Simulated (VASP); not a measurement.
# IrRu (an interface model) in VASP: relaxation of the atoms with PBE

Aim: the relaxation of the atoms of IrRu (an interface model) with PBE.

Program: VASP 6.6.1. These are calculated values, not measurements. Logs are shortened: lines on timing, memory, paths and dates and some standing lists are left out, and cuts for length are marked.

### 1 Starting point

The cell holds a interface, 8 atoms: a = 2.719 Å, b = 2.719 Å, c = 28.006 Å, α = 90.00°, β = 90.00°, γ = 120.00°.

The cell was built by a generator and needn't be a form met in nature.

### 2 Relaxation of the atoms, PBE

INCAR

```
SYSTEM = IrRu
PREC     = Accurate       ! precision mode
ENCUT    = 520            ! plane-wave cutoff, eV
EDIFF    = 1E-6           ! SCF threshold, eV
ISMEAR   = 1              ! smearing method
SIGMA    = 0.1            ! smearing width, eV
LREAL    = .FALSE.        ! projectors in reciprocal space
LASPH    = .TRUE.         ! aspherical terms in the spheres
NELM     = 120            ! most SCF steps
ALGO     = Fast           ! electronic algorithm
ISIF     = 2              ! what is computed and relaxed
LWAVE    = .FALSE.        ! write WAVECAR
LCHARG   = .FALSE.        ! write CHGCAR
LDIPOL   = .TRUE.       
IDIPOL   = 3            
DIPOL    = 0.5 0.5 0.497
GGA      = PE             ! functional
IBRION   = 2              ! ionic algorithm
NSW      = 90             ! ionic steps
EDIFFG   = -0.02          ! ionic threshold
KPAR     = 2
```

KPOINTS

```
regular mesh
0
G
  14 14 1
  0 0 0
```

POSCAR

```
IrRu
1.0
    2.7193470000      0.0000000000      0.0000000000
   -1.3596735000      2.3550235400      0.0000000000
    0.0000000000      0.0000000000     28.0064212900
Ru Ir
4 4
Selective dynamics
Direct
    0.3333330000      0.6666670000      0.2142365800  F F F
    0.6666670000      0.3333330000      0.2909398200  T T T
    0.3333330000      0.6666670000      0.3676430500  T T T
    0.6666670000      0.3333330000      0.4443462800  T T T
    0.6666670000      0.3333330000      0.5443233500  T T T
    0.3333340000      0.6666660000      0.6248045800  T T T
    0.0000000000      1.0000000000      0.7052821900  T T T
    0.6666670000      0.3333330000      0.7857634200  T T T
```

Potentials or basis: VASP PAW PBE potentials, release 64 (Ru_pv, Ir).

Launch:

```bash
> cat potpaw_PBE.64/Ru_pv/POTCAR potpaw_PBE.64/Ir/POTCAR > POTCAR
> mpirun -np 2 vasp_std > vasp.out
```

OUTCAR:

```text
SYSTEM = IrRu
   PREC = Accurate
   ENCUT = 520
   EDIFF = 1E-6
   ISMEAR = 1
   LREAL = .FALSE.
   LASPH = .TRUE.
   NELM = 120
   ISIF = 2
   GGA = PE
   IBRION = 2
   NSW = 90
   EDIFFG = -0.02

 ion  position               nearest neighbor table
   1  0.333  0.667  0.214-   2 2.66   2 2.66   2 2.66
   2  0.667  0.333  0.291-   3 2.66   3 2.66   1 2.66   1 2.66   3 2.66   1 2.66
   3  0.333  0.667  0.368-   2 2.66   4 2.66   2 2.66   4 2.66   2 2.66   4 2.66
   4  0.667  0.333  0.444-   3 2.66   3 2.66   3 2.66   5 2.80
   5  0.667  0.333  0.544-   6 2.75   6 2.75   6 2.75   4 2.80
   6  0.333  0.667  0.625-   7 2.75   7 2.75   7 2.75   5 2.75   5 2.75   5 2.75
   7  0.000  0.000  0.705-   6 2.75   6 2.75   6 2.75   8 2.75   8 2.75   8 2.75
   8  0.667  0.333  0.786-   7 2.75   7 2.75   7 2.75

  LATTYP: Found a hexagonal cell.
 ALAT       =     2.7193470000
 C/A-ratio  =    10.2989509209

  Lattice vectors:

 A1 = (   2.7193470000,   0.0000000000,   0.0000000000)
 A2 = (  -1.3596735000,   2.3550235400,   0.0000000000)
 A3 = (   0.0000000000,   0.0000000000,  28.0064212900)

Analysis of symmetry for initial positions (statically):
=====================================================================
 Subroutine PRICEL returns:
 Original cell was already a primitive cell.

 Routine SETGRP: Setting up the symmetry group for a
 hexagonal supercell.

 Subroutine GETGRP returns: Found  6 space group operations
 (whereof  6 operations were pure point group operations)
 out of a pool of 24 trial point group operations.

The static configuration has the point symmetry C_3v.

Analysis of symmetry for dynamics (positions and initial velocities):
=====================================================================
 Subroutine PRICEL returns:
 Original cell was already a primitive cell.

 Routine SETGRP: Setting up the symmetry group for a
 hexagonal supercell.

 Subroutine GETGRP returns: Found  6 space group operations
 (whereof  6 operations were pure point group operations)
 out of a pool of 24 trial point group operations.

The dynamic configuration has the point symmetry C_3v.

Analysis of constrained symmetry for selective dynamics:
=====================================================================
 Subroutine PRICEL returns:
 Original cell was already a primitive cell.

[... 147 lines left out ...]
   LEPSILON=     F    determine dielectric tensor
   LRPA    =     F    only Hartree local field effects (RPA)
 conjugate gradient relaxation of ions
 non-spin polarized calculation
 RMM-DIIS sequential band-by-band and
 Methfessel and Paxton  Order N= 1 SIGMA  =   0.10
  energy-cutoff  :      520.00
  volume of cell :      179.36
 maximum number of plane-waves:      4871
   NGX = 11   NGY = 11   NGZ =105

--------------------------------------- Ionic step        1  -------------------------------------------

 number of electron      92.0000012 magnetization

 Free energy of the ion-electron system (eV)
  ---------------------------------------------------
  ext. energy  EPLUGINS =         0.00000000
  ---------------------------------------------------
  free energy    TOTEN  =       -69.54856651 eV

  energy without entropy =      -69.54750654  energy(sigma->0) =      -69.54821319

------------------------ aborting loop EDIFF was not reached (unconverged)  ----------------------------

  FORCE on cell =-STRESS in cart. coord.  units (eV):
  Direction    XX          YY          ZZ          XY          YZ          ZX
  --------------------------------------------------------------------------------------
  -------------------------------------------------------------------------------------
  Total       -4.9674038     -4.9674036     -8.9784472      0.0000000      0.0000000      0.0000000
  in kB      -44.3733837    -44.3733820    -80.2036840      0.0000000      0.0000000      0.0000000
  external PRESSURE =     -56.3168166 kB  Pullay stress =       0.0000000 kB
[... 107 lines left out ...]
  FREE ENERGIE OF THE ION-ELECTRON SYSTEM (eV)
  ---------------------------------------------------
  free  energy   TOTEN  =       -69.6117856296 eV

  energy  without entropy=      -69.6107633209  energy(sigma->0) =      -69.61144486

 vacuum level on the upper side and lower side of the slab       (xc-potential included)        -0.021        -0.496

 dipolmoment           0.000000      0.000000     -0.030764 electrons x Angstroem

[... ionic steps 4 to 17 ...]

--------------------------------------- Ionic step       18  -------------------------------------------

 number of electron      92.0000014 magnetization

------------------------ aborting loop because EDIFF is reached ----------------------------------------
[... 79 lines left out ...]
--------------------------------------- Ionic step       20  -------------------------------------------

 number of electron      92.0000014 magnetization

 dipolmoment           0.000000      0.000000      0.018381 electrons x Angstroem

 Free energy of the ion-electron system (eV)
  ---------------------------------------------------
  ext. energy  EPLUGINS =         0.00000000
  ---------------------------------------------------
  free energy    TOTEN  =       -69.79780067 eV

  energy without entropy =      -69.79750996  energy(sigma->0) =      -69.79770376

 E-fermi :   5.1331     XC(G=0):  -9.5028

 val. band max:        5.1253001538   @ k =   0.2143   0.0000   0.0000
 cond. band min:       5.1361408071   @ k =   0.2857   0.0714   0.0000
 fundamental gap:      0.0108406533
 Fermi energy:         5.1330875941

 k-point     1 :       0.0000    0.0000    0.0000
  band No.  band energies     occupation
      1     -38.4635      2.00000
      2     -38.0511      2.00000
      3     -37.6994      2.00000
      4     -37.6994      2.00000
      5     -37.5774      2.00000
      6     -37.5153      2.00000
[... 1381 lines left out ...]
     54      10.5202      0.00000
     55      11.2624      0.00000

------------------------ aborting loop because EDIFF is reached ----------------------------------------

 vacuum level on the upper side and lower side of the slab       (xc-potential included)         0.086        -0.468

  FORCE on cell =-STRESS in cart. coord.  units (eV):
  Direction    XX          YY          ZZ          XY          YZ          ZX
  --------------------------------------------------------------------------------------
  -------------------------------------------------------------------------------------
  Total       -2.4968522     -2.4968521     -0.4197584      0.0000000     -0.0000000      0.0000000
  in kB      -22.3041627    -22.3041618     -3.7496648      0.0000000     -0.0000000      0.0000000
  external PRESSURE =     -16.1193298 kB  Pullay stress =       0.0000000 kB
[... 23 lines left out ...]
  FREE ENERGIE OF THE ION-ELECTRON SYSTEM (eV)
  ---------------------------------------------------
  free  energy   TOTEN  =       -69.7978006688 eV

  energy  without entropy=      -69.7975099566  energy(sigma->0) =      -69.79770376

 reached required accuracy - stopping structural energy minimisation

 vacuum level on the upper side and lower side of the slab        10.485         9.927
```

CONTCAR:

```text
IrRu
   1.00000000000000
     2.7193470000000000    0.0000000000000000    0.0000000000000000
    -1.3596735000000000    2.3550235399999999    0.0000000000000000
     0.0000000000000000    0.0000000000000000   28.0064212899999987
  Ru              Ir
     4     4
Selective dynamics
Direct
     0.3333330000000032    0.6666669999999968    0.2142365799999979   F   F   F
     0.6666669999999968    0.3333330000000032    0.2887391805616043   T   T   T
     0.3333330000000032    0.6666669999999968    0.3650891567169861   T   T   T
     0.6666669999999968    0.3333330000000032    0.4406241014480267   T   T   T
     0.6666669999999968    0.3333330000000032    0.5306792521460847   T   T   T
     0.3333340000000007    0.6666659999999993    0.6107219978611674   T   T   T
     0.0000000000000000    0.0000000000000000    0.6909614581201751   T   T   T
     0.6666669999999968    0.3333330000000032    0.7692457988744977   T   T   T

  0.00000000E+00  0.00000000E+00  0.00000000E+00
  0.00000000E+00  0.00000000E+00  0.00000000E+00
  0.00000000E+00  0.00000000E+00  0.00000000E+00
  0.00000000E+00  0.00000000E+00  0.00000000E+00
  0.00000000E+00  0.00000000E+00  0.00000000E+00
  0.00000000E+00  0.00000000E+00  0.00000000E+00
  0.00000000E+00  0.00000000E+00  0.00000000E+00
  0.00000000E+00  0.00000000E+00  0.00000000E+00
```

It took 69 min on 2 MPI ranks of Intel Xeon Platinum 8259CL at 2.50GHz (Skylake/Cascade Lake), shared host; peak memory 0.43 GiB.

Results:

```
Free energy               : -69.7978 eV
Energy gained by relaxing : 31.2 meV/atom
Ionic steps               : 20
Band gap on the k mesh    : none (metal or under the smearing width)
```

The path:
| step | energy change (eV) | largest force (eV/Å) | pressure (GPa) |
| --- | --- | --- | --- |
| 1 | 0.0000 | 0.6867 | -5.63 |
| 2 | -0.0511 | 0.5262 | -5.65 |
| 3 | -0.0632 | 0.5689 | -5.56 |
| 4 | -0.0889 | 0.4880 | -5.79 |
| 5 | -0.1035 | 0.5457 | -5.93 |
| 6 | -0.1246 | 0.7110 | -5.74 |
| 7 | -0.1386 | 0.9368 | -5.33 |
| 8 | -0.1604 | 0.8885 | -4.72 |
| 9 | -0.1684 | 0.8402 | -4.06 |
| 10 | -0.1862 | 0.7163 | -3.66 |
| 11 | -0.1988 | 0.4651 | -2.85 |
| 12 | -0.2164 | 0.3648 | -2.59 |
| 13 | -0.2261 | 0.4342 | -2.12 |
| 14 | -0.2431 | 0.2234 | -1.99 |
| 15 | -0.2475 | 0.1600 | -1.83 |
| 16 | -0.2491 | 0.0347 | -1.67 |
| 17 | -0.2491 | 0.0352 | -1.67 |
| 18 | -0.2492 | 0.0295 | -1.67 |
| 19 | -0.2492 | 0.0313 | -1.64 |
| 20 | -0.2492 | 0.0278 | -1.61 |

Final structure:
```
CELL_PARAMETERS angstrom
2.71935 0.00000 0.00000
-1.35967 2.35502 0.00000
0.00000 0.00000 28.00642
ATOMIC_POSITIONS crystal
Ru 0.33333 0.66667 0.21424
Ru 0.66667 0.33333 0.28874
Ru 0.33333 0.66667 0.36509
Ru 0.66667 0.33333 0.44062
Ir 0.66667 0.33333 0.53068
Ir 0.33333 0.66667 0.61072
Ir 0.00000 0.00000 0.69096
Ir 0.66667 0.33333 0.76925
```
